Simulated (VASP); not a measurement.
Band gaps of ZrS$_{2}$ (1T layered) from VASP (PAW), without and with spin-orbit coupling. Semilocal levels are at their own relaxed cell, hybrids and mBJ at PBE's; 0.00 means no gap at that level.   Without a dispersion term in the relaxation, distances and binding between the weakly bound layers, chains or molecules are unreliable, and so is what depends on them.

The cell of the PBE run:

```
ZrS2
1.0
    1.84316    -3.19244     0.00000
    1.84316     3.19244     0.00000
    0.00000     0.00000     6.34084
Zr S
1 2
Direct
  0.00000   0.00000   0.00000
  0.33333   0.66667   0.22838
  0.66667   0.33333   0.77162
```

```tsv
level	gap without SOC (eV)	gap with SOC (eV)	shift (eV)
PBE	1.10	(withheld)	(withheld)
```

Fill in the missing entries.

- PBE, gap with SOC (eV): 1.05
- PBE, shift (eV): -0.05

Only levels that ran to the end are used. Left out are those held back, those with too coarse a band path, GW runs whose mesh misses a band edge, hybrids' fits of cells that aren't cubic and levels without matching references; a question may draw on a part of the rest.

The compound is ZrS2 in the 1T layered structure. It was relaxed first, which changed the volume by +11 %. Symmetry was kept, so distortions that lower it aren't found.
